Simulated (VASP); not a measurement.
# HfOs (Pm-3m) in VASP: single point with PBEsol

Aim: the single point of HfOs with PBEsol.

All numbers are computed with VASP 6.6.1; they aren't measurements. Logs are shortened: lines on timing, memory, paths and dates and some standing lists are left out, and cuts for length are marked.

## Step 1: The cell of the first run

It takes space group Pm-3m (No. 221, cubic). Conventional cell: a = 3.201 Å, b = 3.201 Å, c = 3.201 Å, α = 90.00°, β = 90.00°, γ = 90.00°. Within 3.7 Å of Hf (site symmetry m-3m) lie 8 Os at 2.77 Å and 6 Hf at 3.20 Å. Within 3.7 Å of Os (site symmetry m-3m) lie 8 Hf at 2.77 Å and 6 Os at 3.20 Å.

## Step 2: Single point, PBEsol (16.41 Å³/atom)

INCAR

```
ALGO = Normal
EDIFF = 1E-6
ENCUT = 600
GGA = PS
GGA_COMPAT = False
ISIF = 2
ISMEAR = 0
LASPH = True
LCHARG = False
LREAL = False
LWAVE = False
NBANDS = 16
NELM = 120
PREC = Accurate
SIGMA = 0.05
```

KPOINTS

```
k-points
0
Gamma
  10 10 10
```

POSCAR

```
HfOs
1.0
    3.2014361274      0.0000000000      0.0000000000
    0.0000000000      3.2014361274      0.0000000000
    0.0000000000      0.0000000000      3.2014361274
Hf Os
1 1
Direct
    0.0000000000      0.0000000000      0.0000000000
    0.5000000000      0.5000000000      0.5000000000
```

Potentials or basis: VASP PAW PBE potentials, release 64 (Hf_pv, Os).

Started as:

```
cat potpaw_PBE.64/Hf_pv/POTCAR potpaw_PBE.64/Os/POTCAR > POTCAR
mpirun -np 1 vasp_std > vasp.out
```

OUTCAR:

```text
EDIFF = 1E-6
   ENCUT = 600
   GGA = PS
   ISIF = 2
   ISMEAR = 0
   LASPH = True
   LREAL = False
   NELM = 120
   PREC = Accurate

 ion  position               nearest neighbor table
   1  0.000  0.000  0.000-   2 2.77   2 2.77   2 2.77   2 2.77   2 2.77   2 2.77   2 2.77   2 2.77

   2  0.500  0.500  0.500-   1 2.77   1 2.77   1 2.77   1 2.77   1 2.77   1 2.77   1 2.77   1 2.77

  LATTYP: Found a simple cubic cell.
 ALAT       =     3.2014361274

  Lattice vectors:

 A1 = (   3.2014361274,   0.0000000000,   0.0000000000)
 A2 = (   0.0000000000,   3.2014361274,   0.0000000000)
 A3 = (   0.0000000000,   0.0000000000,   3.2014361274)

Analysis of symmetry for initial positions (statically):
=====================================================================
 Subroutine PRICEL returns:
 Original cell was already a primitive cell.

 Routine SETGRP: Setting up the symmetry group for a
 simple cubic supercell.

 Subroutine GETGRP returns: Found 48 space group operations
 (whereof 48 operations were pure point group operations)
 out of a pool of 48 trial point group operations.

The static configuration has the point symmetry O_h .

Analysis of symmetry for dynamics (positions and initial velocities):
=====================================================================
 Subroutine PRICEL returns:
 Original cell was already a primitive cell.

 Routine SETGRP: Setting up the symmetry group for a
 simple cubic supercell.

 Subroutine GETGRP returns: Found 48 space group operations
 (whereof 48 operations were pure point group operations)
 out of a pool of 48 trial point group operations.

The dynamic configuration has the point symmetry O_h .

 Subroutine INISYM returns: Found 48 space group operations
 (whereof 48 operations are pure point group operations),
 and found     1 'primitive' translations

----------------------------------------------------------------------------------------

                                     Primitive cell

  volume of cell :      32.8121

  direct lattice vectors                    reciprocal lattice vectors
     3.201436127  0.000000000  0.000000000     0.312359816  0.000000000  0.000000000
     0.000000000  3.201436127  0.000000000     0.000000000  0.312359816  0.000000000
     0.000000000  0.000000000  3.201436127     0.000000000  0.000000000  0.312359816

  length of vectors
     3.201436127  3.201436127  3.201436127     0.312359816  0.312359816  0.312359816

[... 79 lines left out ...]
   NELM   =    120;   NELMIN=  2; NELMDL= -5     # of ELM steps
   EDIFF  = 0.1E-05   stopping-criterion for ELM
   LREAL  =      F    real-space projection
   EDIFFG = 0.1E-04   stopping-criterion for IOM
   NSW    =      0    number of steps for IOM
   IBRION =     -1    ionic relax: 0-MD 1-quasi-New 2-CG
   NFREE  =      0    steps in history (QN), initial steepest desc. (CG)
   ISIF   =      2    stress and relaxation
   ISYM   =      2    0-nonsym 1-usesym 2-fastsym
   POTIM  = 0.5000    time-step for ionic-motion
   TEBEG  =    0.0;   TEEND  =   0.0 temperature during run
   PSTRESS=    0.0 pullay stress
   NELECT =      18.0000    total number of electrons
   NUPDOWN=      -1.0000    fix difference up-down
   EMIN   =  10.00;   EMAX   =-10.00  energy-range for DOS
   EFERMI =   0.00;   METHOD = LEGACY
   ISMEAR =     0;   SIGMA  =   0.05  broadening in eV -4-tet -1-fermi 0-gaus
   EFERMI_NEDOS =   21; number of points for ismear=-14 and -15
   IALGO  =     38    algorithm
   IMIX   =      4    mixing-type and parameters
     AMIX     =   0.40;   BMIX     =  1.00
     AMIX_MAG =   1.60;   BMIX_MAG =  1.00
  volume/ion in A,a.u.               =      16.41       110.71
  Fermi-wavevector in a.u.,A,eV,Ry     =   1.340152  2.532521 24.436175  1.796008
  Thomas-Fermi vector in A             =   2.468488
   LORBIT       =      0    0 simple, 1 ext, 2 COOP (PROOUT), +10 PAW based schemes
   GGA     = PS    functional components
   LHFCALC =     F    Hartree Fock is set to
   AEXX    =    0.0000 exact exchange contribution
   IVDW    =     0    specifies the selected vdW correction
   LEPSILON=     F    determine dielectric tensor
   LRPA    =     F    only Hartree local field effects (RPA)
 non-spin polarized calculation
 Gauss-broadening in eV      SIGMA  =   0.05
  energy-cutoff  :      600.00
  volume of cell :       32.81
 maximum number of plane-waves:      1112
 NGX is ok and might be reduce to    28
   NGX = 13   NGY = 13   NGZ = 13

 number of electron      18.0000000 magnetization

 Free energy of the ion-electron system (eV)
  ---------------------------------------------------
  ext. energy  EPLUGINS =         0.00000000
  ---------------------------------------------------
  free energy    TOTEN  =       -24.13828628 eV

  energy without entropy =      -24.13788179  energy(sigma->0) =      -24.13808403

 E-fermi :   7.3702     XC(G=0): -13.0565

 val. band max:        7.3521124706   @ k =   0.5000   0.1000   0.1000
 cond. band min:       7.4380465506   @ k =   0.5000   0.4000   0.1000
 fundamental gap:      0.0859340801
 Fermi energy:         7.3701649986

 k-point     1 :       0.0000    0.0000    0.0000
  band No.  band energies     occupation
      1     -22.8677      2.00000
      2     -22.8677      2.00000
      3     -22.8677      2.00000
      4      -1.9254      2.00000
      5       1.7059      2.00000
      6       1.7059      2.00000
[... 433 lines left out ...]
      3     -22.8936      2.00000
      4       0.3503      2.00000
      5       2.8468      2.00000
      6       3.1100      2.00000
[... 8 lines left out ...]
     15      14.3399      0.00000
     16      19.6510      0.00000

 [... further k-points ...]

------------------------ aborting loop because EDIFF is reached ----------------------------------------

  FORCE on cell =-STRESS in cart. coord.  units (eV):
  Direction    XX          YY          ZZ          XY          YZ          ZX
  --------------------------------------------------------------------------------------
  -------------------------------------------------------------------------------------
  Total        0.7813014      0.7813014      0.7813014     -0.0000000     -0.0000000      0.0000000
  in kB       38.1500117     38.1500117     38.1500117     -0.0000000     -0.0000000      0.0000000
  external PRESSURE =      38.1500117 kB  Pullay stress =       0.0000000 kB

 VOLUME and BASIS-vectors are now :
 -----------------------------------------------------------------------------
  energy-cutoff  :      600.00
  volume of cell :       32.81
      direct lattice vectors                 reciprocal lattice vectors
     3.201436127  0.000000000  0.000000000     0.312359816  0.000000000  0.000000000
     0.000000000  3.201436127  0.000000000     0.000000000  0.312359816  0.000000000
     0.000000000  0.000000000  3.201436127     0.000000000  0.000000000  0.312359816

 POSITION                                       TOTAL-FORCE (eV/Angst)
 -----------------------------------------------------------------------------------
      0.00000      0.00000      0.00000         0.000000      0.000000      0.000000
      1.60072      1.60072      1.60072         0.000000      0.000000      0.000000
 -----------------------------------------------------------------------------------
    total drift:                               -0.000000      0.000000      0.000000

  FREE ENERGIE OF THE ION-ELECTRON SYSTEM (eV)
  ---------------------------------------------------
  free  energy   TOTEN  =       -24.1382862783 eV

  energy  without entropy=      -24.1378817861  energy(sigma->0) =      -24.13808403
```

stdout:

```text
POSCAR found type information on POSCAR HfOs
 POSCAR found :  2 types and       2 ions
 scaLAPACK will be used
 -----------------------------------------------------------------------------
|                                                                             |
|                                                                             |
|     You enforced a specific xc type in the INCAR file but a different       |
|     I HOPE YOU KNOW WHAT YOU ARE DOING!                                     |
|                                                                             |
 -----------------------------------------------------------------------------

 LDA part: xc-table for (Slater+PW92), standard interpolation
 POSCAR, INCAR and KPOINTS ok, starting setup
 FFT: planning ... GRIDC
 FFT: planning ... GRID_SOFT
 FFT: planning ... GRID
 WAVECAR not read
 entering main loop
```

Run time: 34 s. Hardware: 1 thread of Intel Xeon 8481C, shared host; peak memory 0.19 GiB.

What came out:

```
Free energy            : -24.1383 eV
Pressure               : 3.8 GPa
Band gap on the k mesh : zero (bands 9 and 10 overlap by 1.43 eV)
```

Caveat: the cell stands under pressure; the PAW data sets were made with another functional, which shifts forces and pressure a little; spin-orbit coupling is left out, which moves the levels of the heavy elements.

The gap in the log of VASP goes by the Fermi energy; the results here count the filled bands.